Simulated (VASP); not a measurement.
# Hf3WO9 in VASP: single point with PBE

Aim: the single point of Hf3WO9 with PBE.

Everything below comes from runs of VASP 6.6.1. Logs are shortened: lines on timing, memory, paths and dates and some standing lists are left out, and cuts for length are marked.

**1. The cell of the first run**

The cell holds a disordered packing, 26 atoms: a = 7.449 Å, b = 6.392 Å, c = 8.489 Å, α = 88.96°, β = 86.79°, γ = 89.73°.

**2. Single point, PBE**

Input file INCAR:

```
ALGO = Normal
EDIFF = 1E-6
ENCUT = 520
GGA = PE
ISIF = 2
ISMEAR = 0
ISYM = 0
LASPH = True
LCHARG = True
LELF = True
LREAL = Auto
LVHAR = True
LWAVE = False
NBANDS = 117
NELM = 60
PREC = Accurate
SIGMA = 0.1
```

Input file KPOINTS:

```
Automatic mesh
0
Gamma
  1 1 1
  0.25 0.25 0.25
```

Input file POSCAR:

```
Hf3WO9
1.0
    7.4459379981      0.0162484237      0.2181533166
    0.0145648055      6.3918701530      0.0495912451
    0.2261247901      0.0872085714      8.4856103526
W O Hf
2 18 6
Direct
    0.1710511460      0.1401348643      0.1114619884
    0.5885025250      0.7846005364      0.6571185771
    0.7173083347      0.3985088005      0.2549148033
    0.7182819536      0.3158824196      0.8496674686
    0.0209665523      0.5502697808      0.9182411312
    0.7240718560      0.7322962302      0.8280809783
   -0.0514902681      0.1957104791      1.0728593754
    0.3263321572      0.2565120085      0.9378756918
    0.2080636226      0.8822332458      0.0295075169
    0.0601009304      0.7333194666      0.5874215689
    0.2529499687      0.4112961364      0.2027069326
    0.6909164893      0.0312343504      0.6042283701
    0.3839097262      0.9637684366      0.7285407898
    0.1622260815      0.0336610251      0.3127712994
    1.0611623200      0.2286983501      0.6341115276
    0.4440729214      0.7646539309      0.4608156523
    0.4039212003      0.2683699724      0.4970554813
    0.6949960357      0.5289201807      0.5675829207
    0.5237340273      0.6344960480      0.0936676134
    0.4075444830      0.5688740874      0.7624373241
    0.5020613776      0.2635049995      0.7177802937
    0.2916804242      0.5879611482     -0.0166632623
    0.7694748397      0.4891468406      0.0312724947
    0.2021111624     -0.0094017910      0.5421476087
    0.4820671228      0.4944605217      0.3361027940
    0.9395701781      0.4900979033      0.6898995849
```

Potentials or basis: VASP PAW PBE potentials, release 64 (W_sv, O, Hf_pv).

The run is started by

```bash
$ cat potpaw_PBE.64/W_sv/POTCAR potpaw_PBE.64/O/POTCAR potpaw_PBE.64/Hf_pv/POTCAR > POTCAR
$ mpirun -np 1 vasp_std > vasp.out
```

OUTCAR:

```text
EDIFF = 1E-6
   ENCUT = 520
   GGA = PE
   ISIF = 2
   ISMEAR = 0
   ISYM = 0
   LASPH = True
   LREAL = Auto
   NELM = 60
   PREC = Accurate

 ion  position               nearest neighbor table
   1  0.171  0.140  0.111-   7 1.74   9 1.81  14 1.83   8 1.96  11 2.02  22 3.16
   2  0.589  0.785  0.657-  12 1.79   6 1.84  18 1.96  13 1.98  16 2.04  20 2.09  21 3.17  26 3.24
                            24 3.35  21 3.42  25 3.45  22 3.65
   3  0.717  0.399  0.255-  25 1.95  23 1.99
   4  0.718  0.316  0.850-  23 1.97  21 2.04  26 2.35
   5  0.021  0.550  0.918-  23 2.09  26 2.11  22 2.14
   6  0.724  0.732  0.828-   2 1.84  23 2.34  26 2.49
   7  0.949  0.196  0.073-   1 1.74  23 2.33
   8  0.326  0.257  0.938-   1 1.96  22 2.17  21 2.22
   9  0.208  0.882  0.030-   1 1.81  22 2.02
  10  0.060  0.733  0.587-  26 1.96  24 1.98
  11  0.253  0.411  0.203-   1 2.02  22 2.17  25 2.17
  12  0.691  0.031  0.604-   2 1.79  21 2.23
  13  0.384  0.964  0.729-   2 1.98  21 2.11  24 2.14
  14  0.162  0.034  0.313-   1 1.83  24 2.00
  15  0.061  0.229  0.634-  26 1.95  24 1.99
  16  0.444  0.765  0.461-   2 2.04  25 2.05  24 2.38
  17  0.404  0.268  0.497-  25 2.04  21 2.05  24 2.34
  18  0.695  0.529  0.568-   2 1.96  26 2.16  21 2.51  25 2.61
  19  0.524  0.634  0.094-  22 2.04  23 2.09  25 2.24
  20  0.408  0.569  0.762-  22 2.03   2 2.09  21 2.11
  21  0.502  0.264  0.718-   4 2.04  17 2.05  20 2.11  13 2.11   8 2.22  12 2.23  18 2.51   2 3.17
                            24 3.28  22 3.40   2 3.42  25 3.55  26 3.57  23 3.73
  22  0.292  0.588  0.983-   9 2.02  20 2.03  19 2.04   5 2.14  11 2.17   8 2.17   1 3.16  21 3.40
                            25 3.43   2 3.65  23 3.66  26 3.78
  23  0.769  0.489  0.031-   4 1.97   3 1.99   5 2.09  19 2.09   7 2.33   6 2.34  26 3.10  25 3.27
                            22 3.66  21 3.73
  24  0.202  0.991  0.542-  10 1.98  15 1.99  14 2.00  13 2.14  17 2.34  16 2.38  21 3.28   2 3.35

  25  0.482  0.494  0.336-   3 1.95  17 2.04  16 2.05  11 2.17  19 2.24  18 2.61  23 3.27  22 3.43
                             2 3.45  21 3.55
  26  0.940  0.490  0.690-  15 1.95  10 1.96   5 2.11  18 2.16   4 2.35   6 2.49  23 3.10   2 3.24
                            21 3.57  22 3.78

IMPORTANT INFORMATION: All symmetrisations will be switched off!
NOSYMM: (Re-)initialisation of all symmetry stuff for point group C_1.

----------------------------------------------------------------------------------------

                                     Primitive cell

  volume of cell :     403.5106

  direct lattice vectors                    reciprocal lattice vectors
     7.445937998  0.016248424  0.218153317     0.134406875 -0.000278499 -0.003578816
[... 119 lines left out ...]
   TEBEG  =    0.0;   TEEND  =   0.0 temperature during run
   PSTRESS=    0.0 pullay stress
   NELECT =     196.0000    total number of electrons
   NUPDOWN=      -1.0000    fix difference up-down
   EMIN   =  10.00;   EMAX   =-10.00  energy-range for DOS
   EFERMI =   0.00;   METHOD = LEGACY
   ISMEAR =     0;   SIGMA  =   0.10  broadening in eV -4-tet -1-fermi 0-gaus
   EFERMI_NEDOS =   21; number of points for ismear=-14 and -15
   IALGO  =     38    algorithm
   IMIX   =      4    mixing-type and parameters
     AMIX     =   0.40;   BMIX     =  1.00
     AMIX_MAG =   1.60;   BMIX_MAG =  1.00
  volume/ion in A,a.u.               =      15.52       104.73
  Fermi-wavevector in a.u.,A,eV,Ry     =   1.286891  2.431872 22.532464  1.656089
  Thomas-Fermi vector in A             =   2.418939
   LORBIT       =      0    0 simple, 1 ext, 2 COOP (PROOUT), +10 PAW based schemes
   GGA     = PE    functional components
   LHFCALC =     F    Hartree Fock is set to
   AEXX    =    0.0000 exact exchange contribution
   IVDW    =     0    specifies the selected vdW correction
   LEPSILON=     F    determine dielectric tensor
   LRPA    =     F    only Hartree local field effects (RPA)
 non-spin polarized calculation
 Gauss-broadening in eV      SIGMA  =   0.10
  energy-cutoff  :      520.00
  volume of cell :      403.51
 maximum number of plane-waves:     10868
 NGX is ok and might be reduce to    56
   NGX = 27   NGY = 23   NGZ = 31

 number of electron     196.0000005 magnetization

 Free energy of the ion-electron system (eV)
  ---------------------------------------------------
  ext. energy  EPLUGINS =         0.00000000
  ---------------------------------------------------
  free energy    TOTEN  =      -251.23768797 eV

  energy without entropy =     -251.23768797  energy(sigma->0) =     -251.23768797

 E-fermi :   1.1716     XC(G=0):  -9.3091

 val. band max:        0.4844339761   @ k =   0.2500   0.2500   0.2500
 cond. band min:       3.6104252876   @ k =   0.2500   0.2500   0.2500
 fundamental gap:      3.1259913116
 Fermi energy:         1.1715866616

 k-point     1 :       0.2500    0.2500    0.2500
  band No.  band energies     occupation
      1     -73.9553      2.00000
      2     -73.8484      2.00000
      3     -38.2912      2.00000
      4     -38.2542      2.00000
      5     -38.2070      2.00000
      6     -38.1654      2.00000
[... 102 lines left out ...]
    109       5.8710      0.00000
    110       5.9407      0.00000
 [bands above 110 left out]

------------------------ aborting loop because EDIFF is reached ----------------------------------------

  FORCE on cell =-STRESS in cart. coord.  units (eV):
  Direction    XX          YY          ZZ          XY          YZ          ZX
  --------------------------------------------------------------------------------------
  -------------------------------------------------------------------------------------
  Total       -1.8022939     -1.8006653     -2.2332265      0.0425862     -0.1349379      0.2820342
  in kB       -7.1561802     -7.1497140     -8.8672395      0.1690926     -0.5357837      1.1198436
  external PRESSURE =      -7.7243779 kB  Pullay stress =       0.0000000 kB

 VOLUME and BASIS-vectors are now :
 -----------------------------------------------------------------------------
  energy-cutoff  :      520.00
  volume of cell :      403.51
      direct lattice vectors                 reciprocal lattice vectors
     7.445937998  0.016248424  0.218153317     0.134406875 -0.000278499 -0.003578816
     0.014564805  6.391870153  0.049591245    -0.000294547  0.156461821 -0.001600145
     0.226124790  0.087208571  8.485610353    -0.003453694 -0.000907228  0.117947919

 POSITION                                       TOTAL-FORCE (eV/Angst)
 -----------------------------------------------------------------------------------
      1.30088      0.90822      0.99009         0.345149      0.125606      0.015853
      4.54197      5.08193      5.74335        -0.198718     -0.207169     -0.073039
      5.40448      2.58110      2.33935        -0.086367      0.074695     -0.080871
      5.54501      2.10485      7.38231        -0.037388      0.088027     -0.016749
      0.37177      3.59767      7.82370        -0.016222     -0.043020     -0.029196
      5.58931      4.76472      7.22105         0.199145     -0.114560      0.255904
[... 18 lines left out ...]
      3.67264      3.19767      2.98172        -0.006077     -0.012124     -0.016142
      7.15912      3.20807      6.08349        -0.025083      0.014210      0.051183
 -----------------------------------------------------------------------------------
    total drift:                               -0.008463     -0.005715     -0.012720

  FREE ENERGIE OF THE ION-ELECTRON SYSTEM (eV)
  ---------------------------------------------------
  free  energy   TOTEN  =      -251.2376879688 eV

  energy  without entropy=     -251.2376879688  energy(sigma->0) =     -251.23768797
```

stdout:

```text
POSCAR found type information on POSCAR W O Hf
 POSCAR found :  3 types and      26 ions
 scaLAPACK will be used
 LDA part: xc-table for (Slater+PW92), standard interpolation
 POSCAR, INCAR and KPOINTS ok, starting setup
 FFT: planning ... GRIDC
 FFT: planning ... GRID_SOFT
 FFT: planning ... GRID
 WAVECAR not read
 entering main loop
```

It took 79 s on 1 thread of Intel Xeon Platinum 8488C (Sapphire Rapids), shared host; peak memory 0.41 GiB.

What came out:

```
Free energy   : -251.2377 eV
Pressure      : -0.8 GPa
Largest force : 0.557 eV/Å
```

Forces in eV/Å, atoms in the order of the input:
```
W    0.345  0.126  0.016
W   -0.199 -0.207 -0.073
O   -0.086  0.075 -0.081
O   -0.037  0.088 -0.017
O   -0.016 -0.043 -0.029
O    0.199 -0.115  0.256
O   -0.518  0.162 -0.122
O    0.135  0.174 -0.179
O    0.086 -0.433 -0.142
O    0.008  0.008  0.041
O    0.125  0.190  0.013
O    0.110  0.403 -0.049
O   -0.134  0.209 -0.040
O    0.017 -0.125  0.427
O    0.009  0.014 -0.018
O   -0.104 -0.066 -0.132
O    0.038  0.039  0.052
O    0.133 -0.175 -0.006
O   -0.019 -0.124 -0.001
O   -0.049 -0.158  0.133
Hf  -0.017  0.019 -0.007
Hf   0.005 -0.036  0.004
Hf  -0.023 -0.046 -0.076
Hf   0.025  0.020 -0.005
Hf  -0.006 -0.012 -0.016
Hf  -0.025  0.014  0.051
```

Stress tensor (GPa, compression positive):
```
-0.72  0.02  0.11
 0.02 -0.71 -0.05
 0.11 -0.05 -0.89
```

Caveat: the k points lie up to 0.98 Å⁻¹ apart; spin-orbit coupling is left out, which moves the levels of the heavy elements.
